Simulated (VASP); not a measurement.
Computed with PBE GGA, VASP's PBE PAW potentials (set 64) (plane waves; VASP).

Input for VASP

### KPOINTS
```
Automatic mesh
0
Gamma
3 3 1
0 0 0
```

**POSCAR**
```
ZnS(110) slab
1
    6.3042747424     0.0000000000     0.0000000000
    0.0000000000     6.6659738393     0.0000000000
    0.0000000000     0.0000000000    30.5067182493
Zn S
16 16
Direct
  0.0191761042   0.8712334801   0.7094001079
  0.5191761042   0.6287665199   0.7094001079
  0.9914874608   0.4282850955   0.6608005712
  0.4914874608   0.0717149045   0.6608005712
  0.0001937670   0.9170891193   0.5950646716
  0.5001937670   0.5829108807   0.5950646716
  0.0004726575   0.4163920735   0.5312750293
  0.5004726575   0.0836079265   0.5312750293
  0.0004726575   0.9163920735   0.4687249707
  0.5004726575   0.5836079265   0.4687249707
  0.0001937670   0.4170891193   0.4049353284
  0.5001937670   0.0829108807   0.4049353284
  0.9914874608   0.9282850955   0.3391994288
  0.4914874608   0.5717149045   0.3391994288
  0.0191761042   0.3712334801   0.2905998921
  0.5191761042   0.1287665199   0.2905998921
  0.3712000387   0.9191787730   0.7265215117
  0.8712000387   0.5808212270   0.7265215117
  0.3683659955   0.4109091080   0.6595601536
  0.8683659955   0.0890908920   0.6595601536
  0.3743293498   0.9158832139   0.5943539315
  0.8743293498   0.5841167861   0.5943539315
  0.3747746264   0.4164158551   0.5319340551
  0.8747746264   0.0835841449   0.5319340551
  0.3747746264   0.9164158551   0.4680659449
  0.8747746264   0.5835841449   0.4680659449
  0.3743293498   0.4158832139   0.4056460685
  0.8743293498   0.0841167861   0.4056460685
  0.3683659955   0.9109091080   0.3404398464
  0.8683659955   0.5890908920   0.3404398464
  0.3712000387   0.4191787730   0.2734784883
  0.8712000387   0.0808212270   0.2734784883
```

### INCAR
```
ALGO = Normal
DIPOL = 0.5 0.5 0.5
EDIFF = 1E-6
ENCUT = 400
GGA = PE
IDIPOL = 3
ISMEAR = 0
LASPH = .True.
LCHARG = .False.
LDIPOL = .True.
LMAXMIX = 4
LORBIT = 11
LREAL = Auto
LVHAR = .True.
LWAVE = .False.
NELM = 100
NELMIN = 4
PREC = Normal
SIGMA = 0.05
SYSTEM = ZnS(110) slab
```

POTCAR, in this order: Zn S (PBE.64 set). Program: vasp_std. Read from the step before: WAVECAR.

The resulting files:

### OSZICAR
```
       N       E                     dE             d eps       ncg     rms          rms(c)
DAV:   1    -0.107399512020E+03   -0.10740E+03   -0.67516E-06  1096   0.117E-02    0.231E-03
DAV:   2    -0.107399512009E+03    0.11009E-07   -0.57376E-07   960   0.109E-02    0.111E-03
DAV:   3    -0.107399511994E+03    0.15243E-07   -0.26933E-07   936   0.275E-03    0.629E-04
DAV:   4    -0.107399511993E+03    0.98953E-09   -0.13341E-07   896   0.266E-03
   1 F= -.10739951E+03 E0= -.10739951E+03  d E =-.403411E-15
```

File OUTCAR:
```
------------------------ aborting loop because EDIFF is reached ----------------------------------------
  FORCE on cell =-STRESS in cart. coord.  units (eV):
  Direction    XX          YY          ZZ          XY          YZ          ZX
  --------------------------------------------------------------------------------------
  Total       -2.5656643      0.3810697     -6.0226374      0.0000000      0.0000000      0.0000000
  in kB       -3.2063889      0.4762344     -7.5266735      0.0000000      0.0000000      0.0000000
  external PRESSURE =      -3.4189426 kB  Pullay stress =       0.0000000 kB
  volume of cell :     1282.02
      direct lattice vectors                 reciprocal lattice vectors
     6.304274742  0.000000000  0.000000000     0.158622529  0.000000000  0.000000000
     0.000000000  6.665973839  0.000000000     0.000000000  0.150015590  0.000000000
     0.000000000  0.000000000 30.506718249     0.000000000  0.000000000  0.032779665
  FREE ENERGIE OF THE ION-ELECTRON SYSTEM (eV)
  ---------------------------------------------------
  free  energy   TOTEN  =      -107.3995119930 eV

  energy  without entropy=     -107.3995119930  energy(sigma->0) =     -107.39951199

 total charge

# of ion       s       p       d       tot
------------------------------------------
    1        0.566   0.444   9.789  10.798
    2        0.566   0.444   9.789  10.798
    3        0.507   0.433   9.794  10.733
    4        0.507   0.433   9.794  10.733
    5        0.508   0.443   9.795  10.746
    6        0.508   0.443   9.795  10.746
    7        0.511   0.453   9.797  10.761
    8        0.511   0.453   9.797  10.761
    9        0.511   0.453   9.797  10.761
   10        0.511   0.453   9.797  10.761
   11        0.508   0.443   9.795  10.746
   12        0.508   0.443   9.795  10.746
   13        0.507   0.433   9.794  10.733
   14        0.507   0.433   9.794  10.733
   15        0.566   0.444   9.789  10.798
   16        0.566   0.444   9.789  10.798
   17        1.333   2.387   0.000   3.720
   18        1.333   2.387   0.000   3.720
   19        1.318   2.413   0.000   3.731
   20        1.318   2.413   0.000   3.731
   21        1.316   2.420   0.000   3.736
   22        1.316   2.420   0.000   3.736
   23        1.316   2.425   0.000   3.740
   24        1.316   2.425   0.000   3.740
   25        1.316   2.425   0.000   3.740
   26        1.316   2.425   0.000   3.740
   27        1.316   2.420   0.000   3.736
   28        1.316   2.420   0.000   3.736
   29        1.318   2.413   0.000   3.731
   30        1.318   2.413   0.000   3.731
   31        1.333   2.387   0.000   3.720
   32        1.333   2.387   0.000   3.720
--------------------------------------------------
tot         29.498  45.669 156.695 231.862
```
(Selected blocks of OUTCAR.)

**OUTCAR**
```
 val. band max:       -2.1384922131   @ k =   0.0000   0.0000   0.0000

 cond. band min:       0.1717355114   @ k =   0.0000   0.0000   0.0000


 Fermi energy:        -1.8660439408

 k-point     1 :       0.0000    0.0000    0.0000
  band No.  band energies     occupation
      1     -14.9737      2.00000
      2     -14.7386      2.00000
      3     -14.4804      2.00000
      4     -14.2171      2.00000
      5     -14.1323      2.00000
      6     -14.1227      2.00000
      7     -13.9896      2.00000
      8     -13.9881      2.00000
      9     -13.9865      2.00000
     10     -13.9051      2.00000
     11     -13.9031      2.00000
     12     -13.9029      2.00000
     13     -13.6933      2.00000
     14     -13.6926      2.00000
     15     -13.4785      2.00000
     16     -13.4784      2.00000
     17      -8.3097      2.00000
     18      -8.3082      2.00000
     19      -8.3011      2.00000
     20      -8.2930      2.00000
     21      -8.2768      2.00000
     22      -8.2676      2.00000
     23      -8.2601      2.00000
     24      -8.2518      2.00000
     25      -8.2366      2.00000
     26      -8.2345      2.00000
     27      -8.2320      2.00000
     28      -8.2276      2.00000
     29      -8.2212      2.00000
     30      -8.2181      2.00000
     31      -8.2132      2.00000
     32      -8.2085      2.00000
     33      -8.1906      2.00000
     34      -8.1672      2.00000
     35      -8.1564      2.00000
     36      -8.1525      2.00000
     37      -8.1421      2.00000
     38      -8.1332      2.00000
     39      -8.1138      2.00000
     40      -8.1116      2.00000
     41      -8.0950      2.00000
     42      -8.0751      2.00000
     43      -8.0696      2.00000
     44      -8.0658      2.00000
     45      -8.0505      2.00000
     46      -8.0367      2.00000
     47      -8.0274      2.00000
     48      -8.0214      2.00000
     49      -8.0023      2.00000
     50      -7.9797      2.00000
     51      -7.9673      2.00000
...
```

This is a static run: the electronic loop converged with the ions held fixed, so it does not show whether the slab is fully relaxed.

The cell is a thin slab with vacuum, built from ZnS (wurtzite, the high-temperature form): (110) face.
